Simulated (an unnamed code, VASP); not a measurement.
# AlGaO3: VASP beside the unnamed code, part 2 of 3

Aim: how closely do two programs agree when they are given the same cell, functional and k mesh? The cell is generated by rule, not measured, and may not be a known phase. The cell is taken from a series of runs on this material, whose earlier steps may have relaxed, scaled, displaced or heated it; both programs get it as it stands.

VASP 6.6.1 and the unnamed code.

So far: Starting point; VASP: zone-centre phonons, LDA.

## 2. VASP: zone-centre phonons, LDA (continued)

Level of this step: LDA; plane waves and PAW (O, Al, Ga_d); invented cell (VASP).

OUTCAR, selected parts (step 2):

```text
ion  position               nearest neighbor table
   1  0.566  0.934  0.250-   7 1.86   8 1.86   9 2.05  10 2.05
   2  0.250  0.566  0.934-   8 1.86   7 1.86   9 2.05  10 2.05
   3  0.934  0.250  0.566-   7 1.86   8 1.86  10 2.05   9 2.05
   4  0.456  0.044  0.750-   9 1.90  10 1.90   7 1.96   8 1.96
   5  0.750  0.456  0.044-  10 1.90   9 1.90   7 1.96   8 1.96
   6  0.044  0.750  0.456-   9 1.90  10 1.90   8 1.96   7 1.96
   7  0.647  0.647  0.647-   1 1.86   3 1.86   2 1.86   5 1.96   4 1.96   6 1.96   8 2.70   9 2.85
                             9 2.85   9 2.85   8 3.25   8 3.25   8 3.25
   8  0.853  0.853  0.853-   1 1.86   2 1.86   3 1.86   6 1.96   4 1.96   5 1.96   7 2.70  10 2.85
                            10 2.85  10 2.85   7 3.25   7 3.25   7 3.25
   9  0.355  0.355  0.355-   4 1.90   6 1.90   5 1.90   2 2.05   1 2.05   3 2.05  10 2.74   7 2.85
                             7 2.85   7 2.85
  10  0.145  0.145  0.145-   4 1.90   5 1.90   6 1.90   3 2.05   1 2.05   2 2.05   9 2.74   8 2.85
                             8 2.85   8 2.85

  LATTYP: Found a trigonal (rhomboedric) cell.
 ALAT       =     5.1836234122
 COS(alpha) =     0.5635343776

 Subroutine GETGRP returns: Found  6 space group operations
 (whereof  3 operations were pure point group operations)

The static configuration has the point symmetry C_3 .
 The point group associated with its full space group is D_3 .

 Found     32 irreducible k-points:

   k-points           NKPTS =     32   k-points in BZ     NKDIM =     32   number of bands    NBANDS=     44

   dimension x,y,z NGX =    42 NGY =   42 NGZ =   42
   dimension x,y,z NGXF=    84 NGYF=   84 NGZF=   84

   ENCUT  =  600.0 eV  44.10 Ry    6.64 a.u.  10.35 10.35 10.35*2*pi/ulx,y,z

   NELECT =      68.0000    total number of electrons

 k-points in reciprocal lattice and weights: Automatic mesh
   0.00000000  0.00000000  0.00000000       0.005
   0.16666667 -0.00000000 -0.00000000       0.028
   0.33333333 -0.00000000 -0.00000000       0.028
   0.50000000 -0.00000000  0.00000000       0.014
   0.16666667  0.16666667  0.00000000       0.028
   0.33333333  0.16666667  0.00000000       0.056
   0.50000000  0.16666667  0.00000000       0.056
  -0.33333333  0.16666667  0.00000000       0.056
  -0.16666667  0.16666667  0.00000000       0.028
[...]
-0.33333333  0.50000000  0.33333333       0.028
   0.50000000  0.50000000  0.50000000       0.005

 average (electrostatic) potential at core
       1 -68.8693       2 -68.8693       3 -68.8693       4 -69.1359       5 -69.1359
       6 -69.1359       7 -70.2748       8 -70.2748       9 -63.6033      10 -63.6033

   2 f  =   21.725034 THz   136.502417 2PiTHz  724.669143 cm-1    89.847482 meV
             X         Y         Z           dx          dy          dz
     -0.891839  1.398083  7.638386    -0.142216   -0.000001    0.000001
     -0.764856 -1.471396  7.638386     0.253442    0.228434    0.288114
      1.656695  0.073314  7.638386     0.253443   -0.228434   -0.288115
      0.998259 -1.398083  5.455990     0.223561    0.000001   -0.000001
      0.711646  1.563559  5.455990    -0.279457   -0.290418   -0.279314
     -1.709905 -0.165476  5.455990    -0.279458    0.290418    0.279315
      0.000000  0.000000  8.470937    -0.092292   -0.094358   -0.000000
      0.000000  0.000000 11.170629    -0.092292    0.094358    0.000000
      0.000000  0.000000  4.643044     0.050383    0.071115    0.000000
      0.000000  0.000000  1.904144     0.050383   -0.071115   -0.000000

   3 f  =   21.725034 THz   136.502417 2PiTHz  724.669143 cm-1    89.847482 meV
             X         Y         Z           dx          dy          dz
     -0.891839  1.398083  7.638386     0.000000   -0.385329    0.332686
     -0.764856 -1.471396  7.638386    -0.228434    0.010329   -0.166343
      1.656695  0.073314  7.638386     0.228433    0.010330   -0.166342
      0.998259 -1.398083  5.455990    -0.000000    0.447130   -0.322524
      0.711646  1.563559  5.455990     0.290419   -0.055888    0.161263
     -1.709905 -0.165476  5.455990    -0.290417   -0.055889    0.161261
      0.000000  0.000000  8.470937    -0.094358    0.092292   -0.000000
      0.000000  0.000000 11.170629     0.094358    0.092292   -0.000000
      0.000000  0.000000  4.643044     0.071115   -0.050383    0.000000
      0.000000  0.000000  1.904144    -0.071115   -0.050383    0.000000

   4 f  =   20.120469 THz   126.420637 2PiTHz  671.146615 cm-1    83.211538 meV
             X         Y         Z           dx          dy          dz
     -0.891839  1.398083  7.638386    -0.160256   -0.000000   -0.000000
     -0.764856 -1.471396  7.638386     0.080128   -0.138786   -0.000000
      1.656695  0.073314  7.638386     0.080128    0.138786    0.000000
      0.998259 -1.398083  5.455990    -0.552570   -0.000000    0.000000
      0.711646  1.563559  5.455990     0.276285   -0.478540   -0.000000
     -1.709905 -0.165476  5.455990     0.276285    0.478540    0.000000
      0.000000  0.000000  8.470937     0.000000   -0.000000    0.009736
      0.000000  0.000000 11.170629     0.000000    0.000000   -0.009736
      0.000000  0.000000  4.643044     0.000000   -0.000000    0.058150
      0.000000  0.000000  1.904144     0.000000    0.000000   -0.058150

   5 f  =   18.196679 THz   114.333108 2PiTHz  606.975887 cm-1    75.255385 meV
             X         Y         Z           dx          dy          dz
     -0.891839  1.398083  7.638386    -0.216925    0.000043   -0.000010
     -0.764856 -1.471396  7.638386     0.308069    0.303086    0.095107
      1.656695  0.073314  7.638386     0.308014   -0.303094   -0.095097
      0.998259 -1.398083  5.455990    -0.319869    0.000040   -0.000002
      0.711646  1.563559  5.455990     0.255345    0.332071    0.021261
     -1.709905 -0.165476  5.455990     0.255285   -0.332094   -0.021259
      0.000000  0.000000  8.470937    -0.190415   -0.096397   -0.000000
      0.000000  0.000000 11.170629    -0.190433    0.096363    0.000000
      0.000000  0.000000  4.643044    -0.022666   -0.086805   -0.000000
      0.000000  0.000000  1.904144    -0.022681    0.086801    0.000000

   6 f  =   18.196679 THz   114.333108 2PiTHz  606.975887 cm-1    75.255385 meV
             X         Y         Z           dx          dy          dz
     -0.891839  1.398083  7.638386    -0.000020   -0.483031    0.109815
     -0.764856 -1.471396  7.638386    -0.303062    0.041964   -0.054899
      1.656695  0.073314  7.638386     0.303118    0.041909   -0.054916
      0.998259 -1.398083  5.455990    -0.000029   -0.447043    0.024549
      0.711646  1.563559  5.455990    -0.332060    0.128171   -0.012273
     -1.709905 -0.165476  5.455990     0.332106    0.128111   -0.012277
      0.000000  0.000000  8.470937    -0.096397    0.190415    0.000000
      0.000000  0.000000 11.170629     0.096363    0.190433    0.000000
      0.000000  0.000000  4.643044    -0.086805    0.022666    0.000000
      0.000000  0.000000  1.904144     0.086801    0.022681    0.000000

   7 f  =   17.627208 THz   110.755015 2PiTHz  587.980374 cm-1    72.900242 meV
             X         Y         Z           dx          dy          dz
     -0.891839  1.398083  7.638386     0.527215   -0.000000    0.000000
     -0.764856 -1.471396  7.638386    -0.263607    0.456581    0.000000
      1.656695  0.073314  7.638386    -0.263607   -0.456581   -0.000000
      0.998259 -1.398083  5.455990    -0.154484   -0.000000    0.000000
      0.711646  1.563559  5.455990     0.077242   -0.133787    0.000000
     -1.709905 -0.165476  5.455990     0.077242    0.133787   -0.000000
      0.000000  0.000000  8.470937    -0.000000   -0.000000   -0.216977
      0.000000  0.000000 11.170629    -0.000000    0.000000    0.216977
      0.000000  0.000000  4.643044    -0.000000   -0.000000    0.013777
      0.000000  0.000000  1.904144    -0.000000    0.000000   -0.013777

   8 f  =   17.153987 THz   107.781681 2PiTHz  572.195424 cm-1    70.943159 meV
             X         Y         Z           dx          dy          dz
     -0.891839  1.398083  7.638386    -0.000000   -0.360958    0.128684
     -0.764856 -1.471396  7.638386     0.312599    0.180479    0.128684
      1.656695  0.073314  7.638386    -0.312599    0.180479    0.128684
      0.998259 -1.398083  5.455990     0.000000   -0.367238    0.151510
      0.711646  1.563559  5.455990     0.318038    0.183619    0.151510
     -1.709905 -0.165476  5.455990    -0.318038    0.183619    0.151510
      0.000000  0.000000  8.470937    -0.000000   -0.000000   -0.189903
      0.000000  0.000000 11.170629     0.000000   -0.000000   -0.189903
      0.000000  0.000000  4.643044    -0.000000   -0.000000   -0.083263
      0.000000  0.000000  1.904144     0.000000   -0.000000   -0.083263

   9 f  =   16.342310 THz   102.681762 2PiTHz  545.120783 cm-1    67.586333 meV
             X         Y         Z           dx          dy          dz
     -0.891839  1.398083  7.638386     0.000491    0.036090   -0.270959
     -0.764856 -1.471396  7.638386    -0.178568    0.345447    0.135736
      1.656695  0.073314  7.638386     0.178872    0.345838    0.135223
      0.998259 -1.398083  5.455990     0.000270    0.052421   -0.332414
      0.711646  1.563559  5.455990    -0.084229    0.198410    0.166522
     -1.709905 -0.165476  5.455990     0.084451    0.198595    0.165892
      0.000000  0.000000  8.470937    -0.061007   -0.394737    0.000000
      0.000000  0.000000 11.170629     0.060144   -0.394869    0.000000
      0.000000  0.000000  4.643044     0.035348   -0.036355    0.000000
      0.000000  0.000000  1.904144    -0.035428   -0.036277    0.000000
    [... 271 further lines ...]
      0.000000  0.000000  4.643044     0.000000   -0.000000   -0.490553
      0.000000  0.000000  1.904144     0.000000   -0.000000   -0.490553

 MACROSCOPIC STATIC DIELECTRIC TENSOR IONIC CONTRIBUTION
 ------------------------------------------------------
           6.726751     0.000000     0.000000
           0.000000     6.726751     0.000000
           0.000000     0.000000    10.614747
 ------------------------------------------------------

 ELASTIC MODULI CONTR FROM IONIC RELAXATION (kBar)
 Direction    XX          YY          ZZ          XY          YZ          ZX
 --------------------------------------------------------------------------------
 XX        -379.4899    213.7110    133.7371     -0.0000    139.3703      0.0000
 YY         213.7110   -379.4899    133.7371     -0.0000   -139.3703      0.0000
 ZZ         133.7371    133.7371   -250.7975      0.0000     -0.0000     -0.0000
 XY          -0.0000      0.0000      0.0000   -296.6204      0.0000    136.9388
 YZ         139.3703   -139.3703     -0.0000      0.0000   -199.5316     -0.0000
 ZX           0.0000      0.0000     -0.0000    136.9388     -0.0000   -196.2418
 --------------------------------------------------------------------------------

 PIEZOELECTRIC TENSOR IONIC CONTR  for field in x, y, z        (C/m^2)
          XX          YY          ZZ          XY          YZ          ZX
  --------------------------------------------------------------------------------
  x    -0.25868     0.25868     0.00000     0.00000     0.06604    -0.00000
  y    -0.00000     0.00000     0.00000     0.25868     0.00000    -0.06394
  z    -0.00000    -0.00000     0.00000    -0.00266     0.00000    -0.00000
```

[end of part 2 of 3]

[Lines on the potential files, build, host, timing and source positions are cut from VASP's logs without a mark.]

[Logs are printed without paths, hosts, clocks, repeated set-up lines and the standing remarks that a program may print on its own settings, such as how far it seeks lower states.]

[Hosts, paths, dates, database ids (printed as entryN), source tags and the programs' standing remarks are cut or masked in the printed files.]

[VASP runs that did not converge can be left out without a line of their own.]
